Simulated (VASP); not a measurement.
These are RPBE GGA, VASP's PBE PAW potentials (set 64) (plane waves; VASP) values and carry that method's errors.

VASP input:

### INCAR
```
! general
SYSTEM  = Cu3Au
PREC    = Accurate
ENCUT   = 520
LREAL   = .FALSE.   ! projection in real space or not
LASPH   = .TRUE.   ! aspherical one-centre terms
ICHARG  = 11

! electronic loop
EDIFF   = 1E-7
NELM    = 100
ALGO    = Normal
LMAXMIX = 6

! smearing
ISMEAR  = 0
SIGMA   = 0.05   ! width (eV)

! functional
GGA     = RP   ! RPBE

! output
LWAVE   = .FALSE.
LCHARG  = .FALSE.
LORBIT  = 11   ! lm-projected
```

**POSCAR**
```
Cu3Au
1
    3.8233923639     0.0000000000     0.0000000000
   -0.0000000000     3.8233923639     0.0000000000
    0.0000000000    -0.0000000000     3.8233923639
Cu Au
3 1
Direct
  0.0000000000   0.5000000000   0.5000000000
  0.5000000000   0.0000000000   0.5000000000
  0.5000000000   0.5000000000   0.0000000000
  0.0000000000   0.0000000000   0.0000000000
```

File KPOINTS:
```
k-points along high-symmetry lines
15
Line-mode
Reciprocal
  0.000000   0.000000   0.000000 ! GAMMA
  0.000000   0.500000   0.000000 ! X

  0.000000   0.500000   0.000000 ! X
  0.500000   0.500000   0.000000 ! M

  0.500000   0.500000   0.000000 ! M
  0.000000   0.000000   0.000000 ! GAMMA

  0.000000   0.000000   0.000000 ! GAMMA
  0.500000   0.500000   0.500000 ! R

  0.500000   0.500000   0.500000 ! R
  0.000000   0.500000   0.000000 ! X

  0.500000   0.500000   0.500000 ! R
  0.500000   0.500000   0.000000 ! M
```

POTCAR, in this order: Cu Au (PBE.64 set). Program: vasp_std. Read from the step before: CHGCAR.

The run wrote:

OSZICAR:
```
       N       E                     dE             d eps       ncg     rms          rms(c)
DAV:   1     0.356129487467E+03    0.35613E+03   -0.21057E+04  4792   0.273E+03
DAV:   2     0.232089960886E+02   -0.33292E+03   -0.32299E+03  4712   0.445E+02
DAV:   3    -0.987584158241E+01   -0.33085E+02   -0.31625E+02  5674   0.176E+02
DAV:   4    -0.108253523308E+02   -0.94951E+00   -0.94626E+00  5954   0.322E+01
DAV:   5    -0.108419893572E+02   -0.16637E-01   -0.16632E-01  6544   0.327E+00
DAV:   6    -0.108424070877E+02   -0.41773E-03   -0.41771E-03  6652   0.472E-01
DAV:   7    -0.108424143014E+02   -0.72137E-05   -0.72145E-05  6674   0.591E-02
DAV:   8    -0.108424145515E+02   -0.25009E-06   -0.24932E-06  4626   0.797E-03
DAV:   9    -0.108424145530E+02   -0.15216E-08   -0.21005E-08  3004   0.156E-03
   1 F= -.10842415E+02 E0= -.10841696E+02  d E =-.143663E-02
```

OUTCAR:
```
 val. band max:        7.2274888425   @ k =   0.5000   0.5000   0.3571

 cond. band min:       7.2473442173   @ k =   0.0000   0.1786   0.0000



 k-point     1 :       0.0000    0.0000    0.0000
  band No.  band energies     occupation
      1      -1.5045      2.00000
      2       1.6348      2.00000
      3       1.6348      2.00000
      4       2.3868      2.00000
      5       2.3868      2.00000
      6       2.3868      2.00000
      7       3.3976      2.00000
      8       4.7043      2.00000
      9       4.7043      2.00000
     10       4.7043      2.00000
     11       5.4693      2.00000
     12       5.4693      2.00000
     13       6.0273      2.00000
     14       6.0273      2.00000
     15       6.0279      2.00000
     16       6.1566      2.00000
     17       6.1566      2.00000
     18       6.1566      2.00000
     19       6.2406      2.00000
     20       6.2406      2.00000
     21       6.2406      2.00000
     22       8.9833      0.00000
     23       8.9833      0.00000
     24       8.9833      0.00000
     25      13.2191      0.00000
     26      14.7063      0.00000

 k-point     2 :       0.0000    0.0357    0.0000
  band No.  band energies     occupation
      1      -1.4898      2.00000
      2       1.6401      2.00000
      3       1.6417      2.00000
      4       2.3896      2.00000
      5       2.3900      2.00000
      6       2.3900      2.00000
      7       3.4011      2.00000
      8       4.7007      2.00000
      9       4.7070      2.00000
     10       4.7070      2.00000
     11       5.4645      2.00000
     12       5.4710      2.00000
     13       6.0215      2.00000
     14       6.0224      2.00000
     15       6.0259      2.00000
     16       6.1414      2.00000
     17       6.1414      2.00000
     18       6.1566      2.00000
     19       6.2189      2.00000
     20       6.2189      2.00000
     21       6.2406      2.00000
     22       8.8797      0.00000
     23       9.0285      0.00000
...
```

The density is held fixed in this step, so its total energy and stress have no physical meaning. Unless said otherwise, spin-orbit coupling is left out, though it shifts the bands of the heavy elements here.

The compound is Cu3Au in the L1_2 structure. It was relaxed first, which changed the volume by +6 %.
